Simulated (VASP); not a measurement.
A run of VASP 6.6.1:

File INCAR:

```
SYSTEM = TaO2
PREC = Accurate
ENCUT = 520
EDIFF = 1E-6
ISMEAR = 0
SIGMA = 0.05
LREAL = .FALSE.
LASPH = .TRUE.
NELM = 60
ALGO = Normal
ISIF = 2
LWAVE = .FALSE.
LCHARG = .FALSE.
ISPIN = 2
MAGMOM = 0.5 0 0
LORBIT = 11
LMAXMIX = 4
LDAU = .TRUE.
LDAUTYPE = 2
LDAUL = 2 -1
LDAUU = 2 0
LDAUJ = 0 0
LDAUPRINT = 1
GGA = CA
NBANDS = 22
```

KPOINTS

```
regular mesh
0
G
  7 7 7
  0 0 0
```

Contents of POSCAR:

```
TaO2
1.0
    1.5280424400      0.8822157100      4.6198478000
   -1.5280424400      0.8822157100      4.6198478000
    0.0000000000     -1.7644314300      4.6198478000
Ta O
1 2
Direct
    0.0000000000      0.0000000000      0.0000000000
    0.2520000000      0.2520000000      0.2520000000
    0.7480000000      0.7480000000      0.7480000000
```

Potentials or basis: VASP PAW LDA potentials, release 64 (Ta_pv, O).

Command:

```bash
$ cat potpaw_LDA.64/Ta_pv/POTCAR potpaw_LDA.64/O/POTCAR > POTCAR
$ mpirun -np 1 vasp_std > vasp.out
```

Hardware: 1 thread of Intel(R) Xeon(R) 6975P-C (Granite Rapids) (shared host).

Estimate the wall time of this run.

Run time: 99 s on 1 thread of Intel(R) Xeon(R) 6975P-C (Granite Rapids), on a shared host, peak memory 0.24 GiB. Counts: scf iterations 17, k points 44.
